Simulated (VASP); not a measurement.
# Y2CS2 in VASP: single point with HSE06

Aim: the single point of Y2CS2 with HSE06.

All numbers are computed with VASP 6.6.1; they aren't measurements. Logs are shortened: lines on timing, memory, paths and dates and some standing lists are left out, and cuts for length are marked.

## (1) The cell of the first run

The cell holds a slab with vacuum, 5 atoms: a = 3.749 Å, b = 3.749 Å, c = 23.716 Å, α = 90.00°, β = 90.00°, γ = 120.00°.

## (2) Single point, HSE06

POSCAR

```
Y2CS2
1.0
    3.7485198972      0.0000000000      0.0000000000
   -1.8742599486      3.2463134575      0.0000000000
    0.0000000000      0.0000000000     23.7156853341
S Y C
2 2 1
Direct
    0.3333333333      0.6666666667      0.3794956744
    0.6666666667      0.3333333333      0.6205043256
    0.6666666667      0.3333333333      0.4397259670
    0.3333333333      0.6666666667      0.5602740330
    0.0000000000      0.0000000000      0.5000000000
```

INCAR.step1

```
PREC     = Accurate       # precision mode
ENCUT    = 520            # plane-wave cutoff, eV
EDIFF    = 1E-5           # SCF threshold, eV
ISMEAR   = -1             # smearing method
SIGMA    = 0.05           # smearing width, eV
LREAL    = F              # projectors in reciprocal space
LASPH    = T              # aspherical terms in the spheres
NELM     = 80             # most SCF steps
ALGO     = Normal         # electronic algorithm
ISIF     = 2              # what is computed and relaxed
LWAVE    = T              # write WAVECAR
LCHARG   = F              # write CHGCAR
LDIPOL   = T            
IDIPOL   = 3            
DIPOL    = 0.5 0.5 0.500
GGA      = PE             # functional
EFIELD   = -0.1         
NBANDS   = 27             # bands
KPAR     = 2
```

INCAR.step2

```
PREC     = Accurate       # precision mode
ENCUT    = 520            # plane-wave cutoff, eV
EDIFF    = 1E-6           # SCF threshold, eV
ISMEAR   = -1             # smearing method
SIGMA    = 0.05           # smearing width, eV
LREAL    = F              # projectors in reciprocal space
LASPH    = T              # aspherical terms in the spheres
NELM     = 80             # most SCF steps
ALGO     = Normal         # electronic algorithm
ISIF     = 2              # what is computed and relaxed
LWAVE    = F              # write WAVECAR
LCHARG   = F              # write CHGCAR
LDIPOL   = T            
IDIPOL   = 3            
DIPOL    = 0.5 0.5 0.500
GGA      = PE             # functional
LHFCALC  = T              # exact exchange
HFSCREEN = 0.2079         # screening, 1/A
PRECFOCK = Fast         
ISTART   = 1            
EFIELD   = -0.1         
NBANDS   = 27             # bands
KPAR     = 2
```

KPOINTS

```
regular mesh
0
Gamma
  6 6 1
```

Potentials or basis: VASP PAW PBE potentials, release 64 (S, Y_sv, C).

Launch:

```bash
$ cat potpaw_PBE.64/S/POTCAR potpaw_PBE.64/Y_sv/POTCAR potpaw_PBE.64/C/POTCAR > POTCAR
$ cp INCAR.step1 INCAR
$ mpirun -np 2 vasp_std > vasp.out
$ cp INCAR.step2 INCAR
$ mpirun -np 2 vasp_std > vasp.out
```

OUTCAR:

```text
PREC = Accurate
   ENCUT = 520
   EDIFF = 1E-6
   ISMEAR = -1
   LREAL = F
   LASPH = T
   NELM = 80
   ISIF = 2
   GGA = PE
   LHFCALC = T
   HFSCREEN = 0.2079
   PRECFOCK = Fast
   ISTART = 1

 ion  position               nearest neighbor table
   1  0.333  0.667  0.379-   3 2.59   3 2.59   3 2.59
   2  0.667  0.333  0.621-   4 2.59   4 2.59   4 2.59
   3  0.667  0.333  0.440-   1 2.59   1 2.59   1 2.59   5 2.59   5 2.59   5 2.59   4 3.59   4 3.59
                             4 3.59
   4  0.333  0.667  0.560-   2 2.59   2 2.59   2 2.59   5 2.59   5 2.59   5 2.59   3 3.59   3 3.59
                             3 3.59
   5  0.000  0.000  0.500-   3 2.59   4 2.59   4 2.59   3 2.59   3 2.59   4 2.59

  LATTYP: Found a hexagonal cell.
 ALAT       =     3.7485198972
 C/A-ratio  =     6.3266798588

  Lattice vectors:

 A1 = (   3.7485198972,   0.0000000000,   0.0000000000)
 A2 = (  -1.8742599486,   3.2463134575,   0.0000000000)
 A3 = (   0.0000000000,   0.0000000000,  23.7156853341)

Analysis of symmetry for initial positions (statically):
=====================================================================
 Subroutine PRICEL returns:
 Original cell was already a primitive cell.

 Routine SETGRP: Setting up the symmetry group for a
 hexagonal supercell.

 Subroutine GETGRP returns: Found 12 space group operations
 (whereof 12 operations were pure point group operations)
 out of a pool of 24 trial point group operations.

The static configuration has the point symmetry D_3d.

Analysis of symmetry for dynamics (positions and initial velocities):
=====================================================================
 An external electric field (EFIELD) may reduce the allowed symmetry operations
 Subroutine PRICEL returns:
 Original cell was already a primitive cell.

 Routine SETGRP: Setting up the symmetry group for a
 hexagonal supercell.

 Subroutine GETGRP returns: Found  6 space group operations
 (whereof  6 operations were pure point group operations)
 out of a pool of 24 trial point group operations.

The dynamic configuration has the point symmetry C_3v.

 Subroutine INISYM returns: Found  6 space group operations
 (whereof  6 operations are pure point group operations),
 and found     1 'primitive' translations

----------------------------------------------------------------------------------------

                                     Primitive cell

  volume of cell :     288.5931

  direct lattice vectors                    reciprocal lattice vectors
     3.748519897  0.000000000  0.000000000     0.266771960  0.154020863  0.000000000
    -1.874259949  3.246313457  0.000000000     0.000000000  0.308041726  0.000000000
     0.000000000  0.000000000 23.715685334     0.000000000  0.000000000  0.042166186

  length of vectors
     3.748519897  3.748519897 23.715685334     0.308041726  0.308041726  0.042166186

  position of ions in fractional coordinates (direct lattice)
     0.333333333  0.666666667  0.379495674
     0.666666667  0.333333333  0.620504326
     0.666666667  0.333333333  0.439725967
     0.333333333  0.666666667  0.560274033
     0.000000000  0.000000000  0.500000000

  ion indices of the primitive-cell ions
   primitive index   ion index
                 1           1
                 2           2
                 3           3
                 4           4
                 5           5

----------------------------------------------------------------------------------------

 KPOINTS: regular mesh

Automatic generation of k-mesh.
 Grid dimensions read from file:
 generate k-points for:    6    6    1

 Generating k-lattice:

  Cartesian coordinates                     Fractional coordinates (reciprocal lattice)
     0.044461993  0.025670144  0.000000000     0.166666667  0.000000000  0.000000000
     0.000000000  0.051340288  0.000000000     0.000000000  0.166666667  0.000000000
     0.000000000  0.000000000  0.042166186     0.000000000  0.000000000  1.000000000

  Length of vectors
     0.051340288  0.051340288  0.042166186

  Shift w.r.t. Gamma in fractional coordinates (k-lattice)
     0.000000000  0.000000000  0.000000000

 Subroutine IBZKPT returns following result:
 ===========================================

 Found      7 irreducible k-points:

 Following reciprocal coordinates:
            Coordinates               Weight
  0.000000  0.000000  0.000000      1.000000
  0.166667 -0.000000  0.000000      6.000000
  0.333333 -0.000000  0.000000      6.000000
  0.500000  0.000000  0.000000      3.000000
  0.166667  0.166667  0.000000      6.000000
  0.333333  0.166667  0.000000     12.000000
  0.333333  0.333333  0.000000      2.000000
   k-points           NKPTS =      7   k-points in BZ     NKDIM =     36   number of bands    NBANDS=     27
   number of dos      NEDOS =    301   number of ions     NIONS =      5
   total plane-waves  NPLWV = 141120
   dimension x,y,z NGX =    28 NGY =   28 NGZ =  180
   dimension x,y,z NGXF=    56 NGYF=   56 NGZF=  360
   ions per type =               2   2   1
   NGX,Y,Z   is equivalent  to a cutoff of  12.42, 12.42, 12.62 a.u.
   NGXF,Y,Z  is equivalent  to a cutoff of  24.84, 24.84, 25.24 a.u.
 SYSTEM =  unknown system
   PREC   = accura    normal or accurate (medium, high low for compatibility)
   ISTART =      1    job   : 0-new  1-cont  2-samecut
   ICHARG =      0    charge: 1-file 2-atom 10-const
   ISPIN  =      1    spin polarized calculation?
   LNONCOLLINEAR =      F non collinear calculations
   LSORBIT =      F    spin-orbit coupling
   LASPH  =      T    aspherical Exc in radial PAW
   ENCUT  =  520.0 eV  38.22 Ry    6.18 a.u.   6.97  6.97 44.10*2*pi/ulx,y,z
   NELM   =     80;   NELMIN=  2; NELMDL=  0     # of ELM steps
   EDIFF  = 0.1E-05   stopping-criterion for ELM
   LREAL  =      F    real-space projection
   EDIFFG = 0.1E-04   stopping-criterion for IOM
   NSW    =      0    number of steps for IOM
   IBRION =     -1    ionic relax: 0-MD 1-quasi-New 2-CG
   NFREE  =      0    steps in history (QN), initial steepest desc. (CG)
   ISIF   =      2    stress and relaxation
   ISYM   =      3    0-nonsym 1-usesym 2-fastsym
   POTIM  = 0.5000    time-step for ionic-motion
   TEBEG  =    0.0;   TEEND  =   0.0 temperature during run
   PSTRESS=    0.0 pullay stress
   NELECT =      38.0000    total number of electrons
   NUPDOWN=      -1.0000    fix difference up-down
   EMIN   =  10.00;   EMAX   =-10.00  energy-range for DOS
   EFERMI =   0.00;   METHOD = LEGACY
   ISMEAR =    -1;   SIGMA  =   0.05  broadening in eV -4-tet -1-fermi 0-gaus
   EFERMI_NEDOS =   21; number of points for ismear=-14 and -15
   IALGO  =     38    algorithm
   IMIX   =      1    mixing-type and parameters
     AMIX     =   0.40;   BMIX     =  1.00
     AMIX_MAG =   1.60;   BMIX_MAG =  1.00
  volume/ion in A,a.u.               =      57.72       389.50
  Fermi-wavevector in a.u.,A,eV,Ry     =   0.832864  1.573885  9.437849  0.693662
  Thomas-Fermi vector in A             =   1.945991
   LORBIT       =      0    0 simple, 1 ext, 2 COOP (PROOUT), +10 PAW based schemes
   GGA     = PE    functional components
   LHFCALC =     T    Hartree Fock is set to
   PRECFOCK=fast      Normal, Fast or Accurate (Low or Medium for compatibility)
   ENCUT4O =  -1.0   cutoff for four orbital integrals eV
   NKREDX  =     1    reduce k-point grid by
   NKREDY  =     1    reduce k-point grid by
   NKREDZ  =     1    reduce k-point grid by
   AEXX    =    0.2500 exact exchange contribution
   HFSCREEN=    0.2079 screening length (either q_TF or 0.3 A-1)
   HFSCREENC=   0.2079 screening length for correlation (either q_TF or 0.3 A-1)
   ENCUTFOCK=  -1.0 apply spherical cutoff to Coloumb kernel
   IVDW    =     0    specifies the selected vdW correction
   LEPSILON=     F    determine dielectric tensor
   LRPA    =     F    only Hartree local field effects (RPA)
 non-spin polarized calculation
  energy-cutoff  :      520.00
  volume of cell :      288.59
 maximum number of plane-waves:      7798
 NGX is ok and might be reduce to    28
  NGX = 16; NGY = 16; NGZ =108

 number of electron      37.9999997 magnetization

 dipolmoment           0.000000      0.000000     -0.049689 electrons x Angstroem

 Free energy of the ion-electron system (eV)
  ---------------------------------------------------
  ext. energy  EPLUGINS =         0.00000000
  ---------------------------------------------------
  free energy    TOTEN  =       -39.28009321 eV

  energy without entropy =      -39.24325386  energy(sigma->0) =      -39.26167354

 E-fermi :  -3.8184     XC(G=0):  -3.2589

 val. band max:       -3.8252960630   @ k =   0.3333  -0.0000   0.0000
 cond. band min:      -3.7012485909   @ k =   0.5000   0.0000   0.0000
 fundamental gap:      0.1240474721
 Fermi energy:        -3.8183881872

 k-point     1 :       0.0000    0.0000    0.0000
  band No.  band energies     occupation
      1     -47.4344      2.00000
      2     -47.3925      2.00000
      3     -26.4729      2.00000
      4     -26.1157      2.00000
      5     -26.0182      2.00000
      6     -26.0182      2.00000
[... 19 lines left out ...]
     26       2.1455      0.00000
     27       2.6969      0.00000

 k-point     2 :       0.1667   -0.0000    0.0000
  band No.  band energies     occupation
      1     -47.4237      2.00000
      2     -47.3862      2.00000
      3     -26.4241      2.00000
      4     -26.2112      2.00000
      5     -26.1085      2.00000
      6     -26.0542      2.00000
[... 19 lines left out ...]
     26       2.6482      0.00000
     27       2.8765      0.00000

 k-point     3 :       0.3333   -0.0000    0.0000
  band No.  band energies     occupation
      1     -47.4011      2.00000
      2     -47.3745      2.00000
      3     -26.4593      2.00000
      4     -26.3794      2.00000
      5     -26.2544      2.00000
      6     -26.1186      2.00000
[... 84 lines left out ...]
      1     -47.3887      2.00000
      2     -47.3697      2.00000
      3     -26.5036      2.00000
      4     -26.4291      2.00000
      5     -26.2299      2.00000
      6     -26.1857      2.00000
[... 19 lines left out ...]
     26       3.7033      0.00000
     27       4.2190      0.00000

 k-point     7 :       0.3333    0.3333    0.0000
  band No.  band energies     occupation
      1     -47.3817      2.00000
      2     -47.3681      2.00000
      3     -26.4167      2.00000
      4     -26.4071      2.00000
      5     -26.3857      2.00000
      6     -26.2198      2.00000
[... 19 lines left out ...]
     26       3.4146      0.00000
     27       4.1268      0.00000

------------------------ aborting loop because EDIFF is reached ----------------------------------------

 vacuum level on the upper side and lower side of the slab       (xc-potential included)         0.800        -0.797

  FORCE on cell =-STRESS in cart. coord.  units (eV):
  Direction    XX          YY          ZZ          XY          YZ          ZX
  --------------------------------------------------------------------------------------
  -------------------------------------------------------------------------------------
  Total        3.5079992      3.5079992      1.5969235     -0.0000000     -0.0000000      0.0000000
  in kB       19.4752983     19.4752983      8.8656124     -0.0000000     -0.0000000      0.0000000
  external PRESSURE =      15.9387363 kB  Pullay stress =       0.0000000 kB

 VOLUME and BASIS-vectors are now :
 -----------------------------------------------------------------------------
  energy-cutoff  :      520.00
  volume of cell :      288.59
      direct lattice vectors                 reciprocal lattice vectors
     3.748519897  0.000000000  0.000000000     0.266771960  0.154020863  0.000000000
    -1.874259949  3.246313457  0.000000000     0.000000000  0.308041726  0.000000000
     0.000000000  0.000000000 23.715685334     0.000000000  0.000000000  0.042166186

 POSITION                                       TOTAL-FORCE (eV/Angst)
 -----------------------------------------------------------------------------------
     -0.00000      2.16421      9.00000         0.000000     -0.000000     -0.200088
      1.87426      1.08210     14.71569        -0.000000      0.000000      0.182113
      1.87426      1.08210     10.42840         0.000000     -0.000000     -0.195025
     -0.00000      2.16421     13.28728        -0.000000     -0.000000      0.204459
      0.00000      0.00000     11.85784         0.000000      0.000000      0.008541
 -----------------------------------------------------------------------------------
    total drift:                               -0.000000      0.000000     -0.000093

  FREE ENERGIE OF THE ION-ELECTRON SYSTEM (eV)
  ---------------------------------------------------
  free  energy   TOTEN  =       -39.2800932135 eV

  energy  without entropy=      -39.2432538635  energy(sigma->0) =      -39.26167354

 vacuum level on the upper side and lower side of the slab         4.168         2.589
```

Wall time 21 min (2 MPI ranks of Intel Xeon Platinum 8488C (Sapphire Rapids), shared host); peak memory 0.55 GiB.

What came out:

```yaml
Free_energy: -39.2801 eV
Largest_force: 0.204 eV/Å
Band_gap_on_the_k_mesh: zero (bands 19 and 20 overlap by 1.42 eV)
```

Forces in eV/Å, atoms in the order of the input:
```
S    0.000  0.000 -0.200
S    0.000  0.000  0.182
Y    0.000  0.000 -0.195
Y    0.000  0.000  0.204
C    0.000  0.000  0.009
```

Caveat: the PAW data sets were made with another functional, which shifts forces and pressure a little.

The gap in the log of VASP goes by the Fermi energy; the results here count the filled bands.